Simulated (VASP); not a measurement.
VASP input:

**INCAR**
```
SYSTEM = V
PREC = Accurate
ENCUT = 400
EDIFF = 1E-6
NELM = 100
ALGO = Normal
LREAL = .FALSE.
LASPH = .TRUE.
ISMEAR = 0
SIGMA = 1.5
GGA = PE
LMAXMIX = 4
LWAVE = .FALSE.
LCHARG = .FALSE.
ISIF = 2
```

### POSCAR
```
V
1
   -1.5453000000     1.5453000000     1.5453000000
    1.5453000000    -1.5453000000     1.5453000000
    1.5453000000     1.5453000000    -1.5453000000
V
1
Direct
  0.0000000000   0.0000000000   0.0000000000
```

File KPOINTS:
```
Automatic mesh
0
Gamma
12 12 12
0 0 0
```

POTCAR, in this order: V_sv (PBE.64 set). Program: vasp_std.

The run wrote:

### standard output
```
 POSCAR found type information on POSCAR V
 POSCAR found :  1 types and       1 ions
 Reading from existing POTCAR
 Reading from existing POTCAR
 LDA part: xc-table for (Slater+PW92), standard interpolation
 POSCAR, INCAR and KPOINTS ok, starting setup
 WAVECAR not read
 entering main loop
       N       E                     dE             d eps       ncg     rms          rms(c)
DAV:   1     0.685179740827E+02    0.68518E+02   -0.64005E+03  1448   0.116E+03
DAV:   2    -0.993221254356E+01   -0.78450E+02   -0.76576E+02  1470   0.324E+02
DAV:   3    -0.111348828763E+02   -0.12027E+01   -0.11823E+01  1528   0.466E+01
DAV:   4    -0.111436862049E+02   -0.88033E-02   -0.87534E-02  1474   0.397E+00
DAV:   5    -0.111437648154E+02   -0.78611E-04   -0.78608E-04  1518   0.391E-01    0.155E+01
DAV:   6    -0.982872252205E+01    0.13150E+01   -0.60448E+00  1450   0.347E+01    0.127E+00
DAV:   7    -0.980946585968E+01    0.19257E-01   -0.26972E-02  1446   0.275E+00    0.799E-01
DAV:   8    -0.979982631410E+01    0.96395E-02   -0.71430E-03  1454   0.130E+00    0.743E-02
DAV:   9    -0.979985219949E+01   -0.25885E-04   -0.20783E-04  1444   0.213E-01    0.274E-02
DAV:  10    -0.979985422976E+01   -0.20303E-05   -0.22627E-05  1468   0.674E-02    0.568E-03
DAV:  11    -0.979985427928E+01   -0.49513E-07   -0.11237E-06   770   0.160E-02

 -----------------------------------------------------------------------------
|                                                                             |
|           W    W    AA    RRRRR   N    N  II  N    N   GGGG   !!!           |
|           W    W   A  A   R    R  NN   N  II  NN   N  G    G  !!!           |
|           W    W  A    A  R    R  N N  N  II  N N  N  G       !!!           |
|           W WW W  AAAAAA  RRRRR   N  N N  II  N  N N  G  GGG   !            |
|           WW  WW  A    A  R   R   N   NN  II  N   NN  G    G                |
|           W    W  A    A  R    R  N    N  II  N    N   GGGG   !!!           |
|                                                                             |
|     Your highest band is occupied at some k-points! Unless you are          |
|     performing a calculation for an insulator or semiconductor, without     |
|     unoccupied bands, you have included TOO FEW BANDS!! Please increase     |
|     the parameter NBANDS in file INCAR to ensure that the highest band      |
|     is unoccupied at all k-points. It is always recommended to include      |
|     a few unoccupied bands to accelerate the convergence of                 |
|     molecular-dynamics runs (even for insulators or semiconductors),        |
|     since the presence of unoccupied bands improves wavefunction            |
|     prediction and helps to suppress 'band-crossings'.                      |
|                                                                             |
 -----------------------------------------------------------------------------

   1 F= -.97998543E+01 E0= -.89595569E+01  d E =-.168059E+01
```

### OUTCAR
```
------------------------ aborting loop because EDIFF is reached ----------------------------------------
  FORCE on cell =-STRESS in cart. coord.  units (eV):
  Direction    XX          YY          ZZ          XY          YZ          ZX
  --------------------------------------------------------------------------------------
  Total       -0.3828422     -0.3828422     -0.3828422     -0.0000000      0.0000000     -0.0000000
  in kB      -41.5558296    -41.5558296    -41.5558296     -0.0000000      0.0000000     -0.0000000
  external PRESSURE =     -41.5558296 kB  Pullay stress =       0.0000000 kB
  volume of cell :       14.76
      direct lattice vectors                 reciprocal lattice vectors
    -1.545300000  1.545300000  1.545300000     0.000000000  0.323561768  0.323561768
     1.545300000 -1.545300000  1.545300000     0.323561768  0.000000000  0.323561768
     1.545300000  1.545300000 -1.545300000     0.323561768  0.323561768  0.000000000
 POSITION                                       TOTAL-FORCE (eV/Angst)
 -----------------------------------------------------------------------------------
      0.00000      0.00000      0.00000        -0.000000      0.000000     -0.000000
 -----------------------------------------------------------------------------------
    total drift:                                0.000000     -0.000000      0.000000
  FREE ENERGIE OF THE ION-ELECTRON SYSTEM (eV)
  ---------------------------------------------------
  free  energy   TOTEN  =        -9.7998542793 eV

  energy  without entropy=       -8.1192595770  energy(sigma->0) =       -8.95955693
```
(Selected blocks of OUTCAR.)

**Question.** Read input and log: which fault does this run have?
A. MAGMOM holds more values than there are atoms
B. ENCUT is too low for a cell relaxation, so Pulay stress biases the volume
C. SIGMA is far too large
D. NBANDS is too small to hold all electrons

**Answer.** C, SIGMA is far too large. The run ends without an error. Against the sound run, the energy per atom (σ→0) decreases by 0.035 eV/atom; the pressure goes up by 11.16 GPa.

To mend it, set ISMEAR = 1, set SIGMA = 0.1.

The mended run (PBE GGA, plane waves, VASP's PBE PAW potentials (set 64)) converges, and its OSZICAR ends with
```
   1 F= -.89245913E+01 E0= -.89247029E+01  d E =0.334628E-03
```

The compound is V in the bcc structure. The cell was not relaxed at this level. The run is not spin-polarised, so no magnetic state was tried. In the faulty run VASP warned that the highest band is occupied, because the wide smearing puts electrons into it. The mended run has the same 10 bands and gives no such warning.
